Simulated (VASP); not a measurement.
A convergence study with VASP on MgS (rock salt): one setting is varied, all else stays as given below, so the limit is that of these other settings.

```yaml
crystal:
  lattice:
    - [0.00000, 2.60000, 2.60000]
    - [2.60000, 0.00000, 2.60000]
    - [2.60000, 2.60000, 0.00000]
  atoms:
    - { symbol: Mg, position: [0.00000, 0.00000, 0.00000] }
    - { symbol: S, position: [0.50000, 0.50000, 0.50000] }
```

Method: PBE GGA, VASP's PBE PAW potentials (set 64) (plane waves; VASP). The tightest run used: 550 eV cut-off, 14×14×14 Monkhorst-Pack mesh, Gaussian smearing of 0.050 eV, potentials Mg S.

```
setting     E (eV/atom)  pressure (GPa)  irreducible k-points
----------  -----------  --------------  --------------------
1×1×1 mesh       1.3406           53.62                     1
2×2×2 mesh      -4.2265            1.38                     2
3×3×3 mesh      -4.1347            2.60                     4
```

Q: These are the cheaper rows. Estimate the results at 14×14×14 mesh, and how far the last row shown lies from them.

A: 
| quantity | tightest run | last row shown is off by |
|---|---|---|
| E (eV/atom) | -4.2509 | 0.1162 |
| pressure (GPa) | 1.02 | 1.58 |

The compound is MgS in the rock salt structure. The cell was not relaxed at this level.
